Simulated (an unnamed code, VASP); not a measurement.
# One calculation of SiCN, two programs

The input INCAR:

```
ALGO = Normal
DIPOL = 0.5 0.5 0.292
EDIFF = 1E-6
ENCUT = 520
GGA = PE
GGA_COMPAT = F
IDIPOL = 3
ISIF = 2
ISMEAR = 0
ISPIN = 2
IVDW = 12
LASPH = T
LCHARG = F
LDIPOL = T
LORBIT = 11
LREAL = F
LWAVE = F
MAGMOM = 0 0 3
NBANDS = 18
NELM = 200
NELMDL = -8
PREC = Accurate
SIGMA = 0.05
```

Contents of KPOINTS:

```
k-points
0
Gamma
  9 9 1
```

POSCAR

```
SiCN
1.0
    3.0912139046      0.0000000000      0.0000000000
   -1.5456069523      2.6770697699      0.0000000000
    0.0000000000      0.0000000000     17.0000000000
C Si N
1 1 1
Direct
    0.3333333333      0.6666666667      0.2352941176
    0.6666666667      0.3333333333      0.2352941176
    0.6666666667      0.3333333333      0.4041176471
```

Input for the unnamed code:

```yaml
crystal:
  lattice:
    - [3.0912139046, 0.0, 0.0]
    - [-1.5456069523, 2.6770697699, 0.0]
    - [0.0, 0.0, 17.0]
  atoms:
    - { symbol: C, position: [0.3333333333, 0.6666666667, 0.2352941176] }
    - { symbol: Si, position: [0.6666666667, 0.3333333333, 0.2352941176] }
    - { symbol: "N", position: [0.6666666667, 0.3333333333, 0.4041176471], spin: 3.0 }
basis:
  ecutwfc: 420
kpoints:
  mp_grid: { grid: [9, 9, 1] }
hamiltonian:
  xc: pbe
  dispersion: d3bj
scf:
  occupations: { method: gaussian, width: 0.05 }
output:
  forces: true
  eigenvalues: true
  populations: true
magnetization:
  spin_polarized: true
efield:
  axis: 3
  dipole_correction: true
  ramp_width: 0.04
```

Alike in both runs: task single point; functional PBE; dispersion D3(BJ); k mesh 9 × 9 × 1; occupations gaussian, width 0.05 eV; collinear spin.

|  | VASP | unnamed code |
| --- | --- | --- |
| version | VASP 6.6.1 | unnamed code |
| potentials or method | VASP PAW PBE potentials, release 64 (C, Si, N) | scalar-relativistic, plane waves, PAW |
| plane-wave cutoff (eV) | 520 | 420 |
| valence electrons in the cell | 13 | 13 |

VASP gave:

```
gap on the k mesh at the Fermi level (eV)                     : 0.47
least direct gap on the mesh (eV)                             : 0.95
rms of the force components (eV/Å)                            : 0.198
net moment per atom (μB)                                      : 1.00
size of the moment on the site where the two differ most (μB) : 1.90
```

Which values does the unnamed code return?

gap on the k mesh at the Fermi level (eV): 0.47; least direct gap on the mesh (eV): 0.95; rms of the force components (eV/Å): 0.198; net moment per atom (μB): 1.00; size of the moment on the site where the two differ most (μB): 2.63.

Site moments also hang on the region over which each program counts them. Atom by atom the forces differ by 0.000 eV/Å (rms over components).

Cost of the runs:

|  | unnamed code | VASP |
| --- | --- | --- |
| wall time | 6.3 s | not given |
| run on | 1 thread | 1 core |
| processor | Arm Neoverse V2 | AMD EPYC (Zen 3) |
| launch command | `dft run input.yaml --threads 1 --pin off --max-ram 3072MiB --backend cpu --events-out ev --progress --plain --runs-dir out` | `mpirun -np 1 vasp_std > vasp.out` |

Each run was timed once on a host shared with other jobs, which can slow it. A time includes anything else that the run computed. The unnamed code was a development build.
